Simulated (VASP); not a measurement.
The cell holds one Mg (hcp) (1 0 -1 0) slab, with vacuum along c, ions free to move until forces fall under 0.03 eV/Å, no reconstruction beyond this cell, dipole correction on.

Data:

```yaml
crystal:
  lattice:
    - [5.11346, 0.00000, 0.00000]
    - [0.00000, 3.21029, 0.00000]
    - [0.00000, 0.00000, 31.68256]
  atoms:
    - { symbol: Mg, position: [0.25000, 0.50000, 0.29308] }
    - { symbol: Mg, position: [0.75000, 0.00000, 0.26748] }
    - { symbol: Mg, position: [0.25000, 0.00000, 0.38163] }
    - { symbol: Mg, position: [0.75000, 0.50000, 0.35556] }
    - { symbol: Mg, position: [0.25000, 0.50000, 0.46982] }
    - { symbol: Mg, position: [0.75000, 0.00000, 0.44272] }
    - { symbol: Mg, position: [0.25000, 0.00000, 0.55728] }
    - { symbol: Mg, position: [0.75000, 0.50000, 0.53018] }
    - { symbol: Mg, position: [0.25000, 0.50000, 0.64444] }
    - { symbol: Mg, position: [0.75000, 0.00000, 0.61837] }
    - { symbol: Mg, position: [0.25000, 0.00000, 0.73252] }
    - { symbol: Mg, position: [0.75000, 0.50000, 0.70692] }
```

Level of theory: PBE GGA, VASP's PBE PAW potentials (set 64) (plane waves; VASP 6.6.1). Settings: 400 eV cut-off, 6×9×1 Γ-centred mesh, first-order Methfessel-Paxton smearing of 0.10 eV, potentials Mg.

Slab and bulk use different k-meshes, so the surface energy is good to a few per cent at best.

Question: Predict its surface energy, work function, band gap (on the k-mesh).

Answer: 
```json
{
  "surface_energy": "0.66 J/m²",
  "work_function": "3.64 eV",
  "band gap (on the k-mesh)": "none (metal, semimetal or under 0.01 eV)"
}
```

The cell is a thin slab with vacuum, built from Mg (hcp): (100) face.
